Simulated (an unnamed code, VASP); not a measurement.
# InBi (buckled honeycomb sheet of InBi) in two plane-wave programs

Wanted: the spread between two codes on one cell, functional and k mesh. Of the first pair: The structure shown is the end of the unnamed-code relaxation below.

Main program and level: unnamed code; plane waves, with VASP 6.6.1 beside it; PBE.

## (1) The structure

The cell holds 2 atoms: 1 In and 1 Bi. Its edges and angles: a = 4.813 Å, b = 4.813 Å, c = 13.600 Å, α = 90.0°, β = 90.0°, γ = 120.0°. As first built, before any earlier steps moved the atoms or strained the cell (in the runner's words): own sheet built from covalent radii; start for a relaxation. Vacuum lies along c.

## (2) the unnamed code: relaxation, PBE

The unnamed code runs on its default PAW (the set named soft_2) files.

This run makes the geometry at which the two programs are then compared.

File input.yaml:

```yaml
crystal:
  lattice:
    - [4.8418785481, -2.844e-07, 0.0]
    - [-2.4209390277, 4.1931899669, 0.0]
    - [0.0, 0.0, 13.6]
  atoms:
    - { symbol: In, position: [0.3333333333, 0.6666666667, 0.5307850408] }
    - { symbol: Bi, position: [0.6666666667, 0.3333333333, 0.4692149592] }
kpoints:
  mp_grid: { grid: [6, 6, 1] }
scf:
  occupations: { method: fermi_dirac, width: 0.05 }
  max_iter: 100
hamiltonian:
  xc: pbe
relax:
  adjacent_minimum: "off"
  f_tol: 0.01
  max_steps: 60
  cell: { fix: [c, alpha, beta] }
```

On the command line:

```bash
$ dft run input.yaml --threads 4 --pin off --max-ram 10240MiB --backend cpu --events-out ev --progress --plain --runs-dir out
```

Numbers of over 12 decimals in the logs are rounded to 6 here.

The program printed:

```text
Engine: dft, x86_64-unknown-linux-gnu
Pseudopotentials: kind: paw
Pseudopotential: In, paw, valence charge 13, recommended cutoff 420 eV (normal), In.paw
Pseudopotential: Bi, paw, valence charge 15, recommended cutoff 420 eV (normal), Bi.paw
Functional definition: PBE
  parameter kappa = 0.804
  parameter beta = 0.066725
  exchange = pbe_x(kappa = kappa, mu = beta*pi^2/3)
  correlation = pbe_c(beta = beta)
Crystal: 2 atoms, lattice volume = 276.120 Å³
Basis set: ecut = 420 eV, 5379 PW (Γ), exchange–correlation on 72×72×192 points (8 copies of the dense FFT grid, shifted against one another)
Bands: 18, of which v1, the nominal top of the filled ones, is band 14 counted from 1 (13 counted from 0)
Symmetry: 6 space group operations
Space group: P3m1 (ITA 156), of the structure as read, at distance tolerance 6.5e-5 Å
k-points: 7 of 36 (time reversal used)
Non-local potential: In, projectors of the file, l = 0: 2, l = 1: 2, l = 2: 2, l = 3: 2
Non-local potential: Bi, projectors of the file, l = 0: 2, l = 1: 2, l = 2: 2, l = 3: 2
PAW form: soft (Blöchl's): semilocal exchange-correlation on the pseudo side does not see the compensation charge
PAW one-centre angular grid: In, 590 points (default); XC on 64 Gauss nodes
PAW one-centre angular grid: Bi, 590 points (default); XC on 64 Gauss nodes
Initial density: superposition of atomic densities (neutral atoms: chi_scale 0, normalization atom), corrected by the library's trained network
Initial wavefunctions: pseudopotential atomic-orbital guess
Functional: x = pbe(κ = 0.804, μ = 0.219515), c = pbe(β = 0.066725)
SCF iter   1: F=—  HF=-17993.729730 eV  |F-HF|=—  |Δ(HF+E_count)|=         —  Δρ=9.81e-4  dr2=4.60e-3  ethr=1.77e-3  ⟨swp⟩=7.4  Hψ=724  notcnv=0
preconditioner: auto → LDOS  [insulator: Δε(μ)=0.128 eV  Ē_g=13.025 eV  σ=0.050 eV  W_gap=0.54  n_scr=38 (ndim 8)  ℏωp=9.5 eV  f_vac=0.647  D(μ)=0.53/eV (n_scr^D=2)  ε∞_Penn≈1.5  β→1.0]
SCF iter   2: F=—  HF=-17993.732794 eV  |F-HF|=—  |Δ(HF+E_count)|=   3.06e-3  Δρ=7.62e-4  dr2=3.13e-3  ethr=1.64e-5  ⟨swp⟩=2.7  Hψ=316  notcnv=0
SCF iter   3: F=—  HF=-17993.732068 eV  |F-HF|=—  |Δ(HF+E_count)|=   7.26e-4  Δρ=2.57e-4  dr2=5.80e-4  ethr=1.12e-5  ⟨swp⟩=2.0  Hψ=213  notcnv=0
SCF iter   4: F=—  HF=-17993.732022 eV  |F-HF|=—  |Δ(HF+E_count)|=   4.63e-5  Δρ=9.46e-5  dr2=3.31e-5  ethr=2.07e-6  ⟨swp⟩=2.0  Hψ=194  notcnv=0
SCF iter   5: F=—  HF=-17993.732014 eV  |F-HF|=—  |Δ(HF+E_count)|=   7.21e-6  Δρ=1.65e-5  dr2=8.10e-7  ethr=1.18e-7  ⟨swp⟩=2.0  Hψ=225  notcnv=0
SCF iter   6: F=-17993.732016 eV  HF=-17993.732016 eV  |F-HF|=9.33e-8  |Δ(HF+E_count)|=   1.26e-6  Δρ=3.71e-6  dr2=2.78e-8  ethr=3.57e-10  ⟨swp⟩=6.0  Hψ=575  notcnv=0
SCF 1 converged in 6 iterations: F = -17993.732016 eV  dr2 = 2.78e-8
  greatest PAW one-centre occupation: 0.987 electrons in one spin orbital (limit 2), on the Bi atom at site 1 (counted from 0), in its partial waves of l = 2
relax step   1: F+E_penalty+E_count = -17993.73201565 eV  Δ(F+E_penalty+E_count) = +0.000e0 eV  max|allowed force component| = 4.651e-3 eV/Å  Δτ_max = 0.0000 Å  P = -0.094 GPa  Ω = 276.120 Å³  fix = [c, alpha, beta]  reactions: c -0.003 GPa  (6 SCF iters, dr2 threshold 1.00e-7 eV, accepted)
[...]
relax step   2: F+E_penalty+E_count = -17993.73336165 eV  Δ(F+E_penalty+E_count) = -1.346e-3 eV  max|allowed force component| = 8.050e-3 eV/Å  Δτ_max = 0.0059 Å  P = -0.036 GPa  Ω = 273.941 Å³  energy of the carried Pulay correction = +1.060e-4 eV  fix = [c, alpha, beta]  reactions: c -0.004 GPa  (6 SCF iters, dr2 threshold 4.93e-8 eV, accepted)
[...]
relax step   3: F+E_penalty+E_count = -17993.73346432 eV  Δ(F+E_penalty+E_count) = -1.027e-4 eV  max|allowed force component| = 2.462e-2 eV/Å  Δτ_max = 0.0037 Å  P = +0.019 GPa  Ω = 272.787 Å³  energy of the carried Pulay correction = +1.625e-4 eV  fix = [c, alpha, beta]  reactions: c +0.012 GPa  (6 SCF iters, dr2 threshold 6.82e-9 eV, accepted)
[...]
relax step   4: F+E_penalty+E_count = -17993.73358317 eV  Δ(F+E_penalty+E_count) = -1.189e-4 eV  max|allowed force component| = 1.672e-3 eV/Å  Δτ_max = 0.0051 Å  P = +0.000 GPa  Ω = 272.812 Å³  energy of the carried Pulay correction = +1.613e-4 eV  fix = [c, alpha, beta]  reactions: c -0.001 GPa  (5 SCF iters, dr2 threshold 3.79e-8 eV, accepted)
[...]
relax step   5: F+E_penalty+E_count = -17993.73340529 eV  Δ(F+E_penalty+E_count) = +1.779e-4 eV  max|allowed force component| = 1.629e-3 eV/Å  Δτ_max = 0.0000 Å  P = +0.001 GPa  Ω = 272.812 Å³  fix = [c, alpha, beta]  reactions: c -0.001 GPa  stress off target by 1.64e-3 GPa on what of the cell is left free  SCF on the basis re-selected at this cell (its energy is not comparable with the rows above)  (5 SCF iters)
basis re-selected at this cell: Δ(F+E_penalty+E_count) = +1.779e-4 eV, ΔP = +0.000 GPa vs the last step (what re-selecting the basis moved, of the pressure what is left beyond the Pulay correction that the steps carried, after the strain that the cell walked since its last selection, with what the two solves' SCF thresholds leave and, on support functions, any second-order correction that the steps lacked; it is no m [...]
SCF converged after 5 iterations
Free energy (F): -17993.733405 eV
Harris-Foulkes:  -17993.733405 eV  (|F-HF|=1.46e-11)
Internal energy: -17993.729835 eV  (E = F + TS)
E sigma→0 (E₀):  -17993.731620 eV
Entropy (-TS):   -0.003570 eV (-1.785 meV/atom)
Fermi energy:    -1.220762 eV
--- Per-component energies (eV) ---
  E_band       = -431.591608
  E_kinetic    = 543.276976
  E_local      = -8427.950052  (includes V_loc(G=0)·N_el)
  E_nonlocal   = 924.829343
  E_hartree    = 3678.098439
  E_xc         = -364.974520
  E_vxc        = -241.208022  (∫ρ·V_xc dr)
  E_paw        = -14816.528968  (= ΣΔE_a)
  E_vpaw       = -586.736005  (= ΣTr[D̂ρ^β])
  E_aug_tail   = -0.000407  (compensation charges beyond the density's cutoff)
  E_ewald      = 469.519354
  E_smearing   = -0.003570  (= −TS)
  E_closure    = -0.000000  (closes the sum)
  Σ components = -17993.733405   (vs F -17993.733405, Δ=0.00e0)
--- Forces (eV/Å), atoms counted from 1 ---
  atom   1  In     0.00000000    -0.00000000    -0.00162878
  atom   2  Bi    -0.00000000     0.00000000     0.00162876
  max |Σ_I F_I| component: 2.32e-8 eV/Å
--- Stress (GPa, compression-positive) ---
        0.001644       0.000000      -0.000000
        0.000000       0.001644      -0.000000
        0.000000      -0.000000      -0.001182
  P = ⅓ Tr σ = 0.0007 GPa (0.007 kbar)
--- Relaxed structure (4 steps of the walk, 4 accepted, 1 SCFs on fresh bases) ---
  F+E_penalty+E_count = -17993.73340529 eV   max|allowed force component| = 1.629e-3 eV/Å   (the final SCF, on the basis selected at the relaxed cell)
  cell:  # Å, volume = 272.8116 Å³
    - [4.812787, -2.827212713759802e-7, 0]
    - [-2.406393, 4.167996, 0]
    - [0, 0, 13.6]
  atoms:
    - { symbol: In, position: [0.333333, 0.666667, 0.531322] }
    - { symbol: Bi, position: [0.666667, 0.333333, 0.468678] }
```

The job ended after 3.5 s (4 threads of Intel Xeon Platinum 8375C at 2.90GHz (Ice Lake), shared host; peak memory 0.58 GiB).

## (3) VASP: single point, PBE, cell relaxed in part, pair 1

The same cell, functional, mesh and smearing now go to VASP, with its own data sets.

Lines of VASP's logs that name or quote its potential files are left out.

File INCAR:

```
ALGO = Normal ; EDIFF = 1E-7
ENCUT = 520 ; GGA = PE
ISIF = 2 ; ISMEAR = -1
LASPH = T ; LCHARG = T
LELF = T ; LREAL = F
LVHAR = T ; LWAVE = F
NBANDS = 21 ; NELM = 80
PREC = Accurate ; SIGMA = 0.05
```

File POSCAR:

```
InBi
1.0
    4.8127866554     -0.0000002827      0.0000000000
   -2.4063930829      4.1679956480      0.0000000000
    0.0000000000      0.0000000000     13.6000000000
In Bi
1 1
Direct
    0.3333333333      0.6666666667      0.5313215797
    0.6666666667      0.3333333333      0.4686784203
```

File KPOINTS:

```
k-points
0
Gamma
  6 6 1
```

PAW data sets: In_d and Bi_d (PBE family, release 64).

On the command line:

```bash
$ mpirun -np 1 vasp_std > vasp.out
```

The program printed:

```text
[banner, memory and clock lines left out]
POSCAR found type information on POSCAR InBi
 POSCAR found :  2 types and       2 ions
 LDA part: xc-table for (Slater+PW92), standard interpolation
 POSCAR, INCAR and KPOINTS ok, starting setup
 FFT: planning ... GRIDC
 FFT: planning ... GRID_SOFT
 FFT: planning ... GRID
 WAVECAR not read
 entering main loop
N       E                     dE             d eps       ncg     rms          rms(c)
DAV:   1     0.224322769432E+03    0.22432E+03   -0.12357E+04   310   0.107E+03
DAV:   2     0.124928974279E+02   -0.21183E+03   -0.20785E+03   309   0.296E+02
DAV:   3    -0.528306236968E+01   -0.17776E+02   -0.17705E+02   357   0.116E+02
DAV:   4    -0.590959384703E+01   -0.62653E+00   -0.62631E+00   356   0.252E+01
DAV:   5    -0.594317132482E+01   -0.33577E-01   -0.33577E-01   435   0.478E+00    0.280E+00
DAV:   6    -0.582286918941E+01    0.12030E+00   -0.24170E-01   355   0.417E+00    0.152E+00
DAV:   7    -0.578997026992E+01    0.32899E-01   -0.11988E-01   380   0.235E+00    0.367E-01
DAV:   8    -0.578695333676E+01    0.30169E-02   -0.17067E-02   355   0.125E+00    0.237E-01
DAV:   9    -0.578522321681E+01    0.17301E-02   -0.27522E-03   337   0.313E-01    0.620E-02
DAV:  10    -0.578430045994E+01    0.92276E-03   -0.63541E-04   369   0.133E-01    0.373E-02
DAV:  11    -0.578390802941E+01    0.39243E-03   -0.44858E-04   351   0.975E-02    0.251E-02
DAV:  12    -0.578414050607E+01   -0.23248E-03   -0.63919E-05   302   0.390E-02    0.161E-02
DAV:  13    -0.578452258030E+01   -0.38207E-03   -0.86333E-05   309   0.345E-02    0.630E-03
DAV:  14    -0.578475403889E+01   -0.23146E-03   -0.73152E-06   319   0.121E-02    0.584E-03
DAV:  15    -0.578494907296E+01   -0.19503E-03   -0.73489E-06   319   0.125E-02    0.227E-03
DAV:  16    -0.578498130255E+01   -0.32230E-04   -0.93858E-07   334   0.801E-03    0.119E-03
DAV:  17    -0.578499565415E+01   -0.14352E-04   -0.51673E-07   248   0.338E-03    0.487E-04
DAV:  18    -0.578499854113E+01   -0.28870E-05   -0.11838E-07   268   0.216E-03    0.195E-04
DAV:  19    -0.578499912081E+01   -0.57968E-06   -0.42067E-08   258   0.120E-03    0.105E-04
DAV:  20    -0.578499930042E+01   -0.17961E-06   -0.85047E-09   273   0.647E-04    0.106E-04
DAV:  21    -0.578499944409E+01   -0.14367E-06   -0.72529E-09   253   0.381E-04    0.121E-04
DAV:  22    -0.578499946766E+01   -0.23566E-07   -0.10829E-09   265   0.195E-04
   1 F= -.57849995E+01 E0= -.57831320E+01  d E =-.373495E-02
```

[end of part 1 of 2]

[Lines on the potential files, build, host, timing and source positions are cut from VASP's logs without a mark.]

[Logs are printed without paths, hosts, clocks, repeated set-up lines and the standing remarks that a program may print on its own settings, such as how far it seeks lower states.]

[Hosts, paths, dates, database ids (printed as entryN), source tags and the programs' standing remarks are cut or masked in the printed files.]

[VASP runs that did not converge can be left out without a line of their own.]
